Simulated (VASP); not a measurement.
Method: PBE GGA with D3 dispersion (Becke-Johnson damping), VASP's PBE PAW potentials (set 64) (plane waves; VASP 6.6.1).

The input files of a VASP run:

### POSCAR
```
PtSe2, 5 layers
1
    3.7570006307    -0.0000000000    -0.0000000000
   -1.8785003154     3.2536575602    -0.0000000000
   -0.0000000000    -0.0000000000    38.3535331435
Se Pt
10 5
Direct
  0.6666670000   0.3333330000   0.2120700347
  0.3333330000   0.6666670000   0.2794770186
  0.6666670000   0.3333330000   0.3393565144
  0.3333330000   0.6666670000   0.4065510816
  0.6666670000   0.3333330000   0.4663476261
  0.3333330000   0.6666670000   0.5336523739
  0.6666670000   0.3333330000   0.5934489184
  0.3333330000   0.6666670000   0.6606434856
  0.6666670000   0.3333330000   0.7205229814
  0.3333330000   0.6666670000   0.7879299653
  0.0000000000   0.0000000000   0.2462126502
  0.0000000000   0.0000000000   0.3729072337
  0.0000000000   0.0000000000   0.5000000000
  1.0000000000   1.0000000000   0.6270927663
  1.0000000000   1.0000000000   0.7537873498
```

INCAR:
```
SYSTEM  =  PtSe2, 5 layers
PREC  =  Normal; ENCUT  =  400; LREAL  =  F
LASPH  =  T; SYMPREC  =  1E-4
EDIFF  =  1E-6; NELM  =  100; NELMIN  =  4
ALGO  =  Normal; LMAXMIX  =  6
ISMEAR  =  0; SIGMA  =  0.05
GGA  =  PE; IVDW  =  12
LWAVE  =  F; LCHARG  =  F; LORBIT  =  11
LVHAR  =  T
```

KPOINTS:
```
K-points
0
G
 12 12 1
```

POTCAR, in this order: Se Pt (PBE.64 set). Program: vasp_std. Read from the step before: WAVECAR.

Output

**OSZICAR**
```
       N       E                     dE             d eps       ncg     rms          rms(c)
DAV:   1    -0.710734484133E+02   -0.71073E+02   -0.12526E-02  2564   0.106E+00    0.288E-02
DAV:   2    -0.710735047976E+02   -0.56384E-04   -0.54926E-04  3368   0.195E-01    0.379E-02
DAV:   3    -0.710734309445E+02    0.73853E-04   -0.23999E-04  3406   0.138E-01    0.614E-03
DAV:   4    -0.710734299637E+02    0.98077E-06   -0.90502E-06  2590   0.234E-02
   1 F= -.77773257E+02 E0= -.77770073E+02  d E =-.636928E-02
```

**OUTCAR**
```
------------------------ aborting loop because EDIFF is reached ----------------------------------------
 Edisp (eV)   -6.69983
  FORCE on cell =-STRESS in cart. coord.  units (eV):
  Direction    XX          YY          ZZ          XY          YZ          ZX
  --------------------------------------------------------------------------------------
  Total      -0.19830    -0.19830    -0.26390     0.00000     0.00000     0.00000
  in kB      -0.67766    -0.67766    -0.90185     0.00000     0.00000     0.00000
  external pressure =       -0.75 kB  Pullay stress =        0.00 kB
  volume of cell :      468.83
      direct lattice vectors                 reciprocal lattice vectors
     3.757000631  0.000000000  0.000000000     0.266169772  0.153673210  0.000000000
    -1.878500315  3.253657560  0.000000000     0.000000000  0.307346419  0.000000000
     0.000000000  0.000000000 38.353533144     0.000000000  0.000000000  0.026073217
 POSITION                                       TOTAL-FORCE (eV/Angst)
 -----------------------------------------------------------------------------------
      1.87850      1.08455      8.13364        -0.000000      0.000000     -0.000241
     -0.00000      2.16911     10.71893        -0.000000      0.000000      0.002094
      1.87850      1.08455     13.01552         0.000000      0.000000      0.000086
     -0.00000      2.16911     15.59267        -0.000000      0.000000      0.004057
      1.87850      1.08455     17.88608        -0.000000     -0.000000     -0.000000
     -0.00000      2.16911     20.46745         0.000000      0.000000      0.000000
      1.87850      1.08455     22.76086         0.000000     -0.000000     -0.004057
     -0.00000      2.16911     25.33801        -0.000000     -0.000000     -0.000086
      1.87850      1.08455     27.63460         0.000000      0.000000     -0.002094
     -0.00000      2.16911     30.21990         0.000000     -0.000000      0.000241
      0.00000      0.00000      9.44313         0.000000     -0.000000     -0.012426
      0.00000      0.00000     14.30231         0.000000      0.000000      0.026422
      0.00000      0.00000     19.17677         0.000000      0.000000     -0.000000
      0.00000      0.00000     24.05122         0.000000      0.000000     -0.026422
      0.00000      0.00000     28.91041         0.000000     -0.000000      0.012426
 -----------------------------------------------------------------------------------
    total drift:                                0.000000      0.000000      0.000000
  FREE ENERGIE OF THE ION-ELECTRON SYSTEM (eV)
  ---------------------------------------------------
  free  energy   TOTEN  =       -77.7732573533 eV

  energy  without entropy=      -77.7668880769  energy(sigma->0) =      -77.77007272

 total charge

# of ion       s       p       d       tot
------------------------------------------
    1        1.478   2.239   0.054   3.772
    2        1.486   2.223   0.071   3.780
    3        1.488   2.222   0.070   3.779
    4        1.488   2.221   0.069   3.778
    5        1.488   2.220   0.069   3.778
    6        1.488   2.220   0.069   3.778
    7        1.488   2.221   0.069   3.778
    8        1.488   2.222   0.070   3.779
    9        1.486   2.223   0.071   3.780
   10        1.478   2.239   0.054   3.772
   11        0.672   0.681   8.005   9.358
   12        0.675   0.679   8.023   9.378
   13        0.674   0.676   8.024   9.375
   14        0.675   0.679   8.023   9.378
   15        0.672   0.681   8.005   9.358
--------------------------------------------------
tot         18.227  25.647  40.748  84.623
```
(Selected blocks of OUTCAR.)

The cell is a sheet with vacuum, built from PtSe2 (1T layered).
